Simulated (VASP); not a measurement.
# Sr2SeS (P4/mmm) in VASP: single point with r2SCAN

Aim: the single point of Sr2SeS with r2SCAN.

Everything below comes from runs of VASP 6.6.1. Logs are shortened: lines on timing, memory, paths and dates and some standing lists are left out, and cuts for length are marked.

## 1. The cell of the first run

The structure is tetragonal, space group P4/mmm (No. 123). The conventional cell has a = 4.358 Å, b = 4.358 Å, c = 6.163 Å, α = 90.00°, β = 90.00°, γ = 90.00°. Within 4.1 Å of S (site symmetry 4/mmm) lie 6 Sr at 3.08 Å. Sr (site symmetry 4/mmm) has 4 Se at 3.08 Å and 2 S at 3.08 Å within 4.1 Å. Within 4.1 Å of Sr (site symmetry 4/mmm) lie 4 S at 3.08 Å and 2 Se at 3.08 Å. Within 4.1 Å of Se (site symmetry 4/mmm) lie 6 Sr at 3.08 Å.

## 2. Single point, r2SCAN

Contents of POSCAR:

```
Sr2SeS
1.0
    4.3575751423      0.0000000000      0.0000000000
    0.0000000000      4.3575751423      0.0000000000
    0.0000000000      0.0000000000      6.1629382994
S Sr Se
1 2 1
Direct
    0.0000000000      0.0000000000      0.0000000000
    0.0000000000      0.0000000000      0.5000000000
    0.5000000000      0.5000000000      0.0000000000
    0.5000000000      0.5000000000      0.5000000000
```

Contents of INCAR.step1:

```
  PREC = Accurate
  ENCUT = 550
  ISMEAR = 0
  SIGMA = 0.01
  LREAL = False
  LASPH = True
  NELM = 120
  NBANDS = 24
  GGA = PE
  ALGO = Normal
  EDIFF = 1E-5
  LWAVE = True
  LCHARG = False
  GGA_COMPAT = False
```

Contents of INCAR.step2:

```
  PREC = Accurate
  ENCUT = 550
  EDIFF = 1E-6
  ISMEAR = 0
  SIGMA = 0.01
  LREAL = False
  LASPH = True
  NELM = 120
  ALGO = Normal
  ISIF = 2
  LWAVE = False
  LCHARG = False
  METAGGA = R2SCAN
  LMIXTAU = True
  NBANDS = 24
  ISTART = 1
  GGA_COMPAT = False
```

Contents of KPOINTS:

```
regular mesh
0
Gamma
  4 4 4
```

Potentials or basis: VASP PAW PBE potentials, release 64 (S, Sr_sv, Se).

Run with:

```
> cat potpaw_PBE.64/S/POTCAR potpaw_PBE.64/Sr_sv/POTCAR potpaw_PBE.64/Se/POTCAR > POTCAR
> cp INCAR.step1 INCAR
> mpirun -np 1 vasp_std > vasp.out
> cp INCAR.step2 INCAR
> mpirun -np 1 vasp_std > vasp.out
```

OUTCAR:

```text
PREC = Accurate
   ENCUT = 550
   EDIFF = 1E-6
   ISMEAR = 0
   LREAL = False
   LASPH = True
   NELM = 120
   ISIF = 2
   METAGGA = R2SCAN
   ISTART = 1

 ion  position               nearest neighbor table
   1  0.000  0.000  0.000-   3 3.08   3 3.08   3 3.08   3 3.08   2 3.08   2 3.08
   2  0.000  0.000  0.500-   4 3.08   4 3.08   4 3.08   4 3.08   1 3.08   1 3.08   3 4.36   3 4.36
                             3 4.36   3 4.36   3 4.36   3 4.36   3 4.36   3 4.36
   3  0.500  0.500  0.000-   1 3.08   1 3.08   1 3.08   1 3.08   4 3.08   4 3.08   2 4.36   2 4.36
                             2 4.36   2 4.36   2 4.36   2 4.36   2 4.36   2 4.36
   4  0.500  0.500  0.500-   2 3.08   2 3.08   2 3.08   2 3.08   3 3.08   3 3.08

  LATTYP: Found a simple tetragonal cell.
 ALAT       =     4.3575751423
 C/A-ratio  =     1.4143045382

  Lattice vectors:

 A1 = (   4.3575751423,   0.0000000000,   0.0000000000)
 A2 = (   0.0000000000,   4.3575751423,   0.0000000000)
 A3 = (   0.0000000000,   0.0000000000,   6.1629382994)

Analysis of symmetry for initial positions (statically):
=====================================================================
 Subroutine PRICEL returns:
 Original cell was already a primitive cell.

 Routine SETGRP: Setting up the symmetry group for a
 simple tetragonal supercell.

 Subroutine GETGRP returns: Found 16 space group operations
 (whereof 16 operations were pure point group operations)
 out of a pool of 16 trial point group operations.

The static configuration has the point symmetry D_4h.

Analysis of symmetry for dynamics (positions and initial velocities):
=====================================================================
 Subroutine PRICEL returns:
 Original cell was already a primitive cell.

 Routine SETGRP: Setting up the symmetry group for a
 simple tetragonal supercell.

 Subroutine GETGRP returns: Found 16 space group operations
 (whereof 16 operations were pure point group operations)
 out of a pool of 16 trial point group operations.

The dynamic configuration has the point symmetry D_4h.

 Subroutine INISYM returns: Found 16 space group operations
 (whereof 16 operations are pure point group operations),
 and found     1 'primitive' translations

----------------------------------------------------------------------------------------

                                     Primitive cell

  volume of cell :     117.0247

  direct lattice vectors                    reciprocal lattice vectors
     4.357575142  0.000000000  0.000000000     0.229485429  0.000000000  0.000000000
     0.000000000  4.357575142  0.000000000     0.000000000  0.229485429  0.000000000
     0.000000000  0.000000000  6.162938299     0.000000000  0.000000000  0.162260265

  length of vectors
     4.357575142  4.357575142  6.162938299     0.229485429  0.229485429  0.162260265

  position of ions in fractional coordinates (direct lattice)
     0.000000000  0.000000000  0.000000000
     0.000000000  0.000000000  0.500000000
     0.500000000  0.500000000  0.000000000
     0.500000000  0.500000000  0.500000000

  ion indices of the primitive-cell ions
   primitive index   ion index
                 1           1
                 2           2
                 3           3
                 4           4

----------------------------------------------------------------------------------------

 KPOINTS: regular mesh

Automatic generation of k-mesh.
 Grid dimensions read from file:
 generate k-points for:    4    4    4

 Generating k-lattice:

  Cartesian coordinates                     Fractional coordinates (reciprocal lattice)
     0.057371357  0.000000000  0.000000000     0.250000000  0.000000000  0.000000000
     0.000000000  0.057371357  0.000000000     0.000000000  0.250000000  0.000000000
     0.000000000  0.000000000  0.040565066     0.000000000  0.000000000  0.250000000

  Length of vectors
     0.057371357  0.057371357  0.040565066

  Shift w.r.t. Gamma in fractional coordinates (k-lattice)
     0.000000000  0.000000000  0.000000000

 Subroutine IBZKPT returns following result:
 ===========================================

 Found     18 irreducible k-points:

 Following reciprocal coordinates:
            Coordinates               Weight
  0.000000  0.000000  0.000000      1.000000
  0.250000  0.000000  0.000000      4.000000
  0.500000  0.000000  0.000000      2.000000
  0.250000  0.250000  0.000000      4.000000
  0.500000  0.250000  0.000000      4.000000
  0.500000  0.500000  0.000000      1.000000
[... 10 lines left out ...]
  0.500000  0.250000  0.500000      4.000000
  0.500000  0.500000  0.500000      1.000000
   k-points           NKPTS =     18   k-points in BZ     NKDIM =     18   number of bands    NBANDS=     24
   number of dos      NEDOS =    301   number of ions     NIONS =      4
   total plane-waves  NPLWV =  62208
   dimension x,y,z NGX =    36 NGY =   36 NGZ =   48
   dimension x,y,z NGXF=    72 NGYF=   72 NGZF=   96
   ions per type =               1   2   1
   NGX,Y,Z   is equivalent  to a cutoff of  13.73, 13.73, 12.95 a.u.
   NGXF,Y,Z  is equivalent  to a cutoff of  27.47, 27.47, 25.90 a.u.
 SYSTEM =  unknown system
   PREC   = accura    normal or accurate (medium, high low for compatibility)
   ISTART =      1    job   : 0-new  1-cont  2-samecut
   ICHARG =      0    charge: 1-file 2-atom 10-const
   ISPIN  =      1    spin polarized calculation?
   LNONCOLLINEAR =      F non collinear calculations
   LSORBIT =      F    spin-orbit coupling
   LASPH  =      T    aspherical Exc in radial PAW
   ENCUT  =  550.0 eV  40.42 Ry    6.36 a.u.   8.33  8.33 11.78*2*pi/ulx,y,z
   NELM   =    120;   NELMIN=  2; NELMDL=  0     # of ELM steps
   EDIFF  = 0.1E-05   stopping-criterion for ELM
   LREAL  =      F    real-space projection
   EDIFFG = 0.1E-04   stopping-criterion for IOM
   NSW    =      0    number of steps for IOM
   IBRION =     -1    ionic relax: 0-MD 1-quasi-New 2-CG
   NFREE  =      0    steps in history (QN), initial steepest desc. (CG)
   ISIF   =      2    stress and relaxation
   ISYM   =      2    0-nonsym 1-usesym 2-fastsym
   POTIM  = 0.5000    time-step for ionic-motion
   TEBEG  =    0.0;   TEEND  =   0.0 temperature during run
   PSTRESS=    0.0 pullay stress
   NELECT =      32.0000    total number of electrons
   NUPDOWN=      -1.0000    fix difference up-down
   EMIN   =  10.00;   EMAX   =-10.00  energy-range for DOS
   EFERMI =   0.00;   METHOD = LEGACY
   ISMEAR =     0;   SIGMA  =   0.01  broadening in eV -4-tet -1-fermi 0-gaus
   EFERMI_NEDOS =   21; number of points for ismear=-14 and -15
   IALGO  =     38    algorithm
   IMIX   =      4    mixing-type and parameters
     AMIX     =   0.40;   BMIX     =  1.00
     AMIX_MAG =   1.60;   BMIX_MAG =  1.00
  volume/ion in A,a.u.               =      29.26       197.43
  Fermi-wavevector in a.u.,A,eV,Ry     =   1.062590  2.008003 15.362297  1.129097
  Thomas-Fermi vector in A             =   2.198046
   LORBIT       =      0    0 simple, 1 ext, 2 COOP (PROOUT), +10 PAW based schemes
   METAGGA = R2SCAN    functional components
   LHFCALC =     F    Hartree Fock is set to
   AEXX    =    0.0000 exact exchange contribution
   IVDW    =     0    specifies the selected vdW correction
   LEPSILON=     F    determine dielectric tensor
   LRPA    =     F    only Hartree local field effects (RPA)
 non-spin polarized calculation
 Gauss-broadening in eV      SIGMA  =   0.01
  energy-cutoff  :      550.00
  volume of cell :      117.02
 maximum number of plane-waves:      3448
 NGX is ok and might be reduce to    36
   NGX = 17   NGY = 17   NGZ = 23

 number of electron      32.0000000 magnetization

 Free energy of the ion-electron system (eV)
  ---------------------------------------------------
  ext. energy  EPLUGINS =         0.00000000
  ---------------------------------------------------
  free energy    TOTEN  =       -62.12819250 eV

  energy without entropy =      -62.12819250  energy(sigma->0) =      -62.12819250

 E-fermi :   1.5255     XC(G=0):  -9.2230

 val. band max:        1.4191706264   @ k =   0.0000   0.0000   0.0000
 cond. band min:       4.1717707166   @ k =   0.0000   0.0000   0.0000
 fundamental gap:      2.7526000902
 Fermi energy:         1.5255333787

 k-point     1 :       0.0000    0.0000    0.0000
  band No.  band energies     occupation
      1     -33.5241      2.00000
      2     -33.5029      2.00000
      3     -15.0569      2.00000
      4     -14.9430      2.00000
      5     -14.9430      2.00000
      6     -14.8631      2.00000
[... 16 lines left out ...]
     23       7.0226      0.00000
     24       7.8476      0.00000

 k-point     2 :       0.2500    0.0000    0.0000
  band No.  band energies     occupation
      1     -33.5199      2.00000
      2     -33.5026      2.00000
      3     -15.0312      2.00000
      4     -15.0264      2.00000
      5     -14.9634      2.00000
      6     -14.9219      2.00000
[... 16 lines left out ...]
     23       8.4467      0.00000
     24       8.4657      0.00000

 k-point     3 :       0.5000    0.0000    0.0000
  band No.  band energies     occupation
      1     -33.5151      2.00000
      2     -33.5028      2.00000
      3     -15.1187      2.00000
      4     -15.0550      2.00000
      5     -14.9779      2.00000
      6     -14.9213      2.00000
[... 16 lines left out ...]
     23       8.2181      0.00000
     24       8.3146      0.00000
[... 352 lines left out ...]
 k-point    17 :       0.5000    0.2500    0.5000
  band No.  band energies     occupation
      1     -33.5130      2.00000
      2     -33.5005      2.00000
      3     -15.1514      2.00000
      4     -15.0784      2.00000
      5     -14.9549      2.00000
      6     -14.9251      2.00000
[... 16 lines left out ...]
     23       9.0381      0.00000
     24       9.0907      0.00000

 k-point    18 :       0.5000    0.5000    0.5000
  band No.  band energies     occupation
      1     -33.5110      2.00000
      2     -33.4982      2.00000
      3     -15.0153      2.00000
      4     -15.0153      2.00000
      5     -15.0097      2.00000
      6     -14.9781      2.00000
[... 16 lines left out ...]
     23       8.8150      0.00000
     24       8.8786      0.00000

------------------------ aborting loop because EDIFF is reached ----------------------------------------

  FORCE on cell =-STRESS in cart. coord.  units (eV):
  Direction    XX          YY          ZZ          XY          YZ          ZX
  --------------------------------------------------------------------------------------
  -------------------------------------------------------------------------------------
  Total        0.1159474      0.1159474      0.0881357      0.0000000      0.0000000     -0.0000000
  in kB        1.5874278      1.5874278      1.2066600      0.0000000      0.0000000     -0.0000000
  external PRESSURE =       1.4605052 kB  Pullay stress =       0.0000000 kB

 VOLUME and BASIS-vectors are now :
 -----------------------------------------------------------------------------
  energy-cutoff  :      550.00
  volume of cell :      117.02
      direct lattice vectors                 reciprocal lattice vectors
     4.357575142  0.000000000  0.000000000     0.229485429  0.000000000  0.000000000
     0.000000000  4.357575142  0.000000000     0.000000000  0.229485429  0.000000000
     0.000000000  0.000000000  6.162938299     0.000000000  0.000000000  0.162260265

 POSITION                                       TOTAL-FORCE (eV/Angst)
 -----------------------------------------------------------------------------------
      0.00000      0.00000      0.00000         0.000000      0.000000      0.000000
      0.00000      0.00000      3.08147         0.000000      0.000000      0.000000
      2.17879      2.17879      0.00000         0.000000      0.000000      0.000000
      2.17879      2.17879      3.08147         0.000000      0.000000      0.000000
 -----------------------------------------------------------------------------------
    total drift:                                0.000000      0.000000      0.000000

  FREE ENERGIE OF THE ION-ELECTRON SYSTEM (eV)
  ---------------------------------------------------
  free  energy   TOTEN  =       -62.1281924956 eV

  energy  without entropy=      -62.1281924956  energy(sigma->0) =      -62.12819250
```

Wall time 2.5 min (1 thread of Intel Xeon 8481C, shared host); peak memory 0.28 GiB.

Results:

```yaml
Free_energy: -62.1282 eV
Pressure: 0.1 GPa
Band_gap_on_the_k_mesh: 2.75 eV
```

Caveat: the PAW data sets were made with another functional, which shifts forces and pressure a little. A k mesh can miss the band edges.
